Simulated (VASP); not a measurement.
Here is the system:

```yaml
crystal:
  lattice:
    - [0.00000, 2.13930, 2.13930]
    - [2.13930, 0.00000, 2.13930]
    - [2.13930, 2.13930, 0.00000]
  atoms:
    - { symbol: Zn, position: [0.00000, 0.00000, 0.00000] }
    - { symbol: O, position: [0.50000, 0.50000, 0.50000] }
```

Level of theory: r2SCAN meta-GGA, VASP's PBE PAW potentials (set 64) (plane waves; VASP). Numerical set-up: 520 eV cut-off, 19×19×19 Γ-centred mesh, Gaussian smearing of 0.010 eV, potentials Zn O.

Give the direction-averaged independent-particle dielectric function (no local fields, no excitons; a broadening of 0.1 eV leaves a tail below the gap, and fine structure carries the noise of the k-mesh).

| ħω (eV) | ε₁ | ε₂ |
|---|---|---|
| 0.00 | 4.63 | 0.00 |
| 0.40 | 4.64 | 0.00 |
| 0.90 | 4.69 | 0.00 |
| 1.40 | 4.79 | 0.00 |
| 1.90 | 4.95 | 0.00 |
| 2.40 | 5.23 | 0.00 |
| 2.80 | 5.66 | 0.14 |
| 3.30 | 5.98 | 0.68 |
| 3.80 | 5.57 | 1.85 |
| 4.30 | 5.76 | 2.78 |
| 4.80 | 5.68 | 2.53 |
| 5.20 | 4.97 | 2.11 |
| 5.70 | 5.23 | 2.59 |
| 6.20 | 4.85 | 2.31 |
| 6.70 | 3.82 | 2.82 |
| 7.20 | 3.88 | 1.97 |
| 7.60 | 4.56 | 2.75 |
| 8.10 | 4.03 | 7.69 |
| 8.60 | 0.71 | 3.35 |
| 9.10 | 1.14 | 3.32 |
| 9.60 | 1.69 | 2.01 |
| 10.00 | 2.10 | 2.78 |
| 10.50 | 2.20 | 4.20 |
| 11.00 | 1.40 | 2.95 |
| 11.50 | 1.45 | 2.52 |
| 12.00 | 1.93 | 2.16 |
| 12.40 | 2.53 | 2.24 |
| 12.90 | 2.44 | 3.46 |
| 13.40 | 2.30 | 3.75 |
| 13.90 | 1.83 | 4.34 |
| 14.40 | 0.43 | 5.57 |
| 14.90 | -0.76 | 3.70 |
ε₂ peaks at 6.0 eV (height 5.6), 6.4 eV (height 5.1), 8.1 eV (height 7.7), 8.5 eV (height 8.4), 14.6 eV (height 6.3); ε₁(0) averages 4.63, so the electronic refractive index below the gap tends to √4.63 = 2.15.

The structure comes from a computed database's ZnO entry (Fm-3m); how it stands against other phases isn't given here. It was relaxed first.
